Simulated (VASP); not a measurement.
# Rb3TeBr (antiperovskite type (invented)) (Pm-3m) in VASP: single point with PBE

Aim: the single point of Rb3TeBr (antiperovskite type (invented)) with PBE.

Program: VASP 6.6.1. These are calculated values, not measurements. Logs are shortened: lines on timing, memory, paths and dates and some standing lists are left out, and cuts for length are marked.

## (1) The cell of the first run

The structure is cubic, space group Pm-3m (No. 221). The conventional cell has a = 6.882 Å, b = 6.882 Å, c = 6.882 Å, α = 90.00°, β = 90.00°, γ = 90.00°. Within 4.5 Å of Te (site symmetry m-3m) lie 6 Rb at 3.44 Å. Rb (site symmetry 4/mmm) has 2 Te at 3.44 Å within 4.5 Å.

## (2) Single point, PBE (strain hydro of -0.005)

File INCAR:

```
SYSTEM = Rb3TeBr
PREC     = Accurate       ! precision mode
ENCUT    = 520            ! plane-wave cutoff, eV
EDIFF    = 1E-6           ! SCF threshold, eV
ISMEAR   = 0              ! smearing method
SIGMA    = 0.01           ! smearing width, eV
LREAL    = .FALSE.        ! projectors in reciprocal space
LASPH    = .TRUE.         ! aspherical terms in the spheres
NELM     = 80             ! most SCF steps
ALGO     = Normal         ! electronic algorithm
ISIF     = 2              ! what is computed and relaxed
LWAVE    = .FALSE.        ! write WAVECAR
LCHARG   = .FALSE.        ! write CHGCAR
GGA      = PE             ! functional
NBANDS   = 28             ! bands
```

File KPOINTS:

```
Automatic mesh
0
G
  4 4 4
  0 0 0
```

File POSCAR:

```
Rb3TeBr
1.0
    6.8818344286      0.0000000000      0.0000000000
    0.0000000000      6.8818344286      0.0000000000
    0.0000000000      0.0000000000      6.8818344286
Br Te Rb
1 1 3
Direct
    0.0000000000      0.0000000000      0.0000000000
    0.5000000000      0.5000000000      0.5000000000
    0.5000000000      0.5000000000      0.0000000000
    0.5000000000      0.0000000000      0.5000000000
    0.0000000000      0.5000000000      0.5000000000
```

Potentials or basis: VASP PAW PBE potentials, release 64 (Br, Te, Rb_sv).

Launch:

```
cat potpaw_PBE.64/Br/POTCAR potpaw_PBE.64/Te/POTCAR potpaw_PBE.64/Rb_sv/POTCAR > POTCAR
mpirun -np 1 vasp_std > vasp.out
```

OUTCAR:

```text
SYSTEM = Rb3TeBr
   PREC = Accurate
   ENCUT = 520
   EDIFF = 1E-6
   ISMEAR = 0
   LREAL = .FALSE.
   LASPH = .TRUE.
   NELM = 80
   ISIF = 2
   GGA = PE

 ion  position               nearest neighbor table
   1  0.000  0.000  0.000-
   2  0.500  0.500  0.500-   3 3.44   4 3.44   5 3.44   3 3.44   4 3.44   5 3.44
   3  0.500  0.500  0.000-   2 3.44   2 3.44   5 4.87   4 4.87   4 4.87   5 4.87   4 4.87   4 4.87
                             5 4.87   5 4.87
   4  0.500  0.000  0.500-   2 3.44   2 3.44   5 4.87   3 4.87   3 4.87   3 4.87   5 4.87   3 4.87
                             5 4.87   5 4.87
   5  0.000  0.500  0.500-   2 3.44   2 3.44   4 4.87   3 4.87   4 4.87   3 4.87   3 4.87   4 4.87
                             3 4.87   4 4.87

  LATTYP: Found a simple cubic cell.
 ALAT       =     6.8818344286

  Lattice vectors:

 A1 = (   6.8818344286,   0.0000000000,   0.0000000000)
 A2 = (   0.0000000000,   6.8818344286,   0.0000000000)
 A3 = (   0.0000000000,   0.0000000000,   6.8818344286)

Analysis of symmetry for initial positions (statically):
=====================================================================
 Subroutine PRICEL returns:
 Original cell was already a primitive cell.

 Routine SETGRP: Setting up the symmetry group for a
 simple cubic supercell.

 Subroutine GETGRP returns: Found 48 space group operations
 (whereof 48 operations were pure point group operations)
 out of a pool of 48 trial point group operations.

The static configuration has the point symmetry O_h .

Analysis of symmetry for dynamics (positions and initial velocities):
=====================================================================
 Subroutine PRICEL returns:
 Original cell was already a primitive cell.

 Routine SETGRP: Setting up the symmetry group for a
 simple cubic supercell.

 Subroutine GETGRP returns: Found 48 space group operations
 (whereof 48 operations were pure point group operations)
 out of a pool of 48 trial point group operations.

The dynamic configuration has the point symmetry O_h .

 Subroutine INISYM returns: Found 48 space group operations
 (whereof 48 operations are pure point group operations),
 and found     1 'primitive' translations

----------------------------------------------------------------------------------------

                                     Primitive cell

  volume of cell :     325.9212

  direct lattice vectors                    reciprocal lattice vectors
     6.881834429  0.000000000  0.000000000     0.145310093  0.000000000  0.000000000
     0.000000000  6.881834429  0.000000000     0.000000000  0.145310093  0.000000000
     0.000000000  0.000000000  6.881834429     0.000000000  0.000000000  0.145310093

  length of vectors
     6.881834429  6.881834429  6.881834429     0.145310093  0.145310093  0.145310093

  position of ions in fractional coordinates (direct lattice)
     0.000000000  0.000000000  0.000000000
     0.500000000  0.500000000  0.500000000
     0.500000000  0.500000000  0.000000000
     0.500000000  0.000000000  0.500000000
     0.000000000  0.500000000  0.500000000

  ion indices of the primitive-cell ions
   primitive index   ion index
                 1           1
                 2           2
                 3           3
                 4           4
                 5           5

----------------------------------------------------------------------------------------

 KPOINTS: Automatic mesh

Automatic generation of k-mesh.
 Grid dimensions read from file:
 generate k-points for:    4    4    4

 Generating k-lattice:

  Cartesian coordinates                     Fractional coordinates (reciprocal lattice)
     0.036327523  0.000000000  0.000000000     0.250000000  0.000000000  0.000000000
     0.000000000  0.036327523  0.000000000     0.000000000  0.250000000  0.000000000
     0.000000000  0.000000000  0.036327523     0.000000000  0.000000000  0.250000000

  Length of vectors
     0.036327523  0.036327523  0.036327523

  Shift w.r.t. Gamma in fractional coordinates (k-lattice)
     0.000000000  0.000000000  0.000000000

 Subroutine IBZKPT returns following result:
 ===========================================

 Found     10 irreducible k-points:

 Following reciprocal coordinates:
            Coordinates               Weight
  0.000000  0.000000  0.000000      1.000000
  0.250000  0.000000  0.000000      6.000000
  0.500000  0.000000  0.000000      3.000000
  0.250000  0.250000  0.000000     12.000000
  0.500000  0.250000  0.000000     12.000000
  0.500000  0.500000  0.000000      3.000000
  0.250000  0.250000  0.250000      8.000000
  0.500000  0.250000  0.250000     12.000000
  0.500000  0.500000  0.250000      6.000000
  0.500000  0.500000  0.500000      1.000000
   k-points           NKPTS =     10   k-points in BZ     NKDIM =     10   number of bands    NBANDS=     28
   number of dos      NEDOS =    301   number of ions     NIONS =      5
   total plane-waves  NPLWV = 157464
   dimension x,y,z NGX =    54 NGY =   54 NGZ =   54
   dimension x,y,z NGXF=   108 NGYF=  108 NGZF=  108
   ions per type =               1   1   3
   NGX,Y,Z   is equivalent  to a cutoff of  13.04, 13.04, 13.04 a.u.
   NGXF,Y,Z  is equivalent  to a cutoff of  26.09, 26.09, 26.09 a.u.
 SYSTEM =  Rb3TeBr
   PREC   = accura    normal or accurate (medium, high low for compatibility)
   ISTART =      0    job   : 0-new  1-cont  2-samecut
   ICHARG =      2    charge: 1-file 2-atom 10-const
   ISPIN  =      1    spin polarized calculation?
   LNONCOLLINEAR =      F non collinear calculations
   LSORBIT =      F    spin-orbit coupling
   LASPH  =      T    aspherical Exc in radial PAW
   ENCUT  =  520.0 eV  38.22 Ry    6.18 a.u.  12.80 12.80 12.80*2*pi/ulx,y,z
   NELM   =     80;   NELMIN=  2; NELMDL= -5     # of ELM steps
   EDIFF  = 0.1E-05   stopping-criterion for ELM
   LREAL  =      F    real-space projection
   EDIFFG = 0.1E-04   stopping-criterion for IOM
   NSW    =      0    number of steps for IOM
   IBRION =     -1    ionic relax: 0-MD 1-quasi-New 2-CG
   NFREE  =      0    steps in history (QN), initial steepest desc. (CG)
   ISIF   =      2    stress and relaxation
   ISYM   =      2    0-nonsym 1-usesym 2-fastsym
   POTIM  = 0.5000    time-step for ionic-motion
   TEBEG  =    0.0;   TEEND  =   0.0 temperature during run
   PSTRESS=    0.0 pullay stress
   NELECT =      40.0000    total number of electrons
   NUPDOWN=      -1.0000    fix difference up-down
   EMIN   =  10.00;   EMAX   =-10.00  energy-range for DOS
   EFERMI =   0.00;   METHOD = LEGACY
   ISMEAR =     0;   SIGMA  =   0.01  broadening in eV -4-tet -1-fermi 0-gaus
   EFERMI_NEDOS =   21; number of points for ismear=-14 and -15
   IALGO  =     38    algorithm
   IMIX   =      4    mixing-type and parameters
     AMIX     =   0.40;   BMIX     =  1.00
     AMIX_MAG =   1.60;   BMIX_MAG =  1.00
  volume/ion in A,a.u.               =      65.18       439.89
  Fermi-wavevector in a.u.,A,eV,Ry     =   0.813562  1.537409  9.005465  0.661883
  Thomas-Fermi vector in A             =   1.923310
   LORBIT       =      0    0 simple, 1 ext, 2 COOP (PROOUT), +10 PAW based schemes
   GGA     = PE    functional components
   LHFCALC =     F    Hartree Fock is set to
   AEXX    =    0.0000 exact exchange contribution
   IVDW    =     0    specifies the selected vdW correction
   LEPSILON=     F    determine dielectric tensor
   LRPA    =     F    only Hartree local field effects (RPA)
 non-spin polarized calculation
 Gauss-broadening in eV      SIGMA  =   0.01
  energy-cutoff  :      520.00
  volume of cell :      325.92
 maximum number of plane-waves:      8836
 NGX is ok and might be reduce to    54
   NGX = 25   NGY = 25   NGZ = 25

 number of electron      40.0000002 magnetization

 Free energy of the ion-electron system (eV)
  ---------------------------------------------------
  ext. energy  EPLUGINS =         0.00000000
  ---------------------------------------------------
  free energy    TOTEN  =       -12.93617708 eV

  energy without entropy =      -12.93617708  energy(sigma->0) =      -12.93617708

 E-fermi :  -0.8578     XC(G=0):  -5.6956

 val. band max:       -0.9356247676   @ k =   0.0000   0.0000   0.0000
 cond. band min:       0.6291851317   @ k =   0.0000   0.0000   0.0000
 fundamental gap:      1.5648098993
 Fermi energy:        -0.8578190490

 k-point     1 :       0.0000    0.0000    0.0000
  band No.  band energies     occupation
      1     -27.8752      2.00000
      2     -27.8677      2.00000
      3     -27.8677      2.00000
      4     -13.9141      2.00000
      5     -12.0587      2.00000
      6     -12.0587      2.00000
[... 20 lines left out ...]
     27       5.0762      0.00000
     28       5.0762      0.00000

 k-point     2 :       0.2500    0.0000    0.0000
  band No.  band energies     occupation
      1     -27.8742      2.00000
      2     -27.8687      2.00000
      3     -27.8677      2.00000
      4     -13.9142      2.00000
      5     -12.0538      2.00000
      6     -12.0524      2.00000
[... 20 lines left out ...]
     27       4.3192      0.00000
     28       4.9206      0.00000

 k-point     3 :       0.5000    0.0000    0.0000
  band No.  band energies     occupation
      1     -27.8727      2.00000
      2     -27.8702      2.00000
      3     -27.8677      2.00000
      4     -13.9144      2.00000
      5     -12.0431      2.00000
      6     -12.0431      2.00000
[... 20 lines left out ...]
     27       3.9952      0.00000
     28       4.2627      0.00000

 k-point     4 :       0.2500    0.2500    0.0000
  band No.  band energies     occupation
      1     -27.8734      2.00000
      2     -27.8690      2.00000
      3     -27.8683      2.00000
      4     -13.9142      2.00000
      5     -12.0684      2.00000
      6     -12.0466      2.00000
[... 144 lines left out ...]
     27       4.0864      0.00000
     28       4.1148      0.00000

 k-point     9 :       0.5000    0.5000    0.2500
  band No.  band energies     occupation
      1     -27.8702      2.00000
      2     -27.8702      2.00000
      3     -27.8702      2.00000
      4     -13.9137      2.00000
      5     -12.1920      2.00000
      6     -12.0707      2.00000
[... 20 lines left out ...]
     27       3.8271      0.00000
     28       4.4655      0.00000

 k-point    10 :       0.5000    0.5000    0.5000
  band No.  band energies     occupation
      1     -27.8702      2.00000
      2     -27.8702      2.00000
      3     -27.8702      2.00000
      4     -13.9133      2.00000
      5     -12.2442      2.00000
      6     -12.0713      2.00000
[... 20 lines left out ...]
     27       3.3101      0.00000
     28       4.6939      0.00000

------------------------ aborting loop because EDIFF is reached ----------------------------------------

  FORCE on cell =-STRESS in cart. coord.  units (eV):
  Direction    XX          YY          ZZ          XY          YZ          ZX
  --------------------------------------------------------------------------------------
  -------------------------------------------------------------------------------------
  Total        0.2472320      0.2472320      0.2472320     -0.0000000     -0.0000000      0.0000000
  in kB        1.2153537      1.2153537      1.2153537     -0.0000000     -0.0000000      0.0000000
  external PRESSURE =       1.2153537 kB  Pullay stress =       0.0000000 kB

 VOLUME and BASIS-vectors are now :
 -----------------------------------------------------------------------------
  energy-cutoff  :      520.00
  volume of cell :      325.92
      direct lattice vectors                 reciprocal lattice vectors
     6.881834429  0.000000000  0.000000000     0.145310093  0.000000000  0.000000000
     0.000000000  6.881834429  0.000000000     0.000000000  0.145310093  0.000000000
     0.000000000  0.000000000  6.881834429     0.000000000  0.000000000  0.145310093

 POSITION                                       TOTAL-FORCE (eV/Angst)
 -----------------------------------------------------------------------------------
      0.00000      0.00000      0.00000         0.000000      0.000000      0.000000
      3.44092      3.44092      3.44092         0.000000      0.000000      0.000000
      3.44092      3.44092      0.00000         0.000000      0.000000      0.000000
      3.44092      0.00000      3.44092         0.000000      0.000000      0.000000
      0.00000      3.44092      3.44092         0.000000      0.000000      0.000000
 -----------------------------------------------------------------------------------
    total drift:                                0.000000      0.000000      0.000000

  FREE ENERGIE OF THE ION-ELECTRON SYSTEM (eV)
  ---------------------------------------------------
  free  energy   TOTEN  =       -12.9361770755 eV

  energy  without entropy=      -12.9361770755  energy(sigma->0) =      -12.93617708
```

Run time: 2.4 min. Hardware: 1 thread of Intel Xeon Platinum 8488C (Sapphire Rapids), shared host; peak memory 0.45 GiB.

Results:

```
Free energy            : -12.9362 eV
Pressure               : 0.1 GPa
Band gap on the k mesh : 1.56 eV, direct
```

Caveat: the cell differs from its parent crystal (strain hydro of -0.005); spin-orbit coupling is left out, which moves the levels of the heavy elements. A k mesh can miss the band edges.
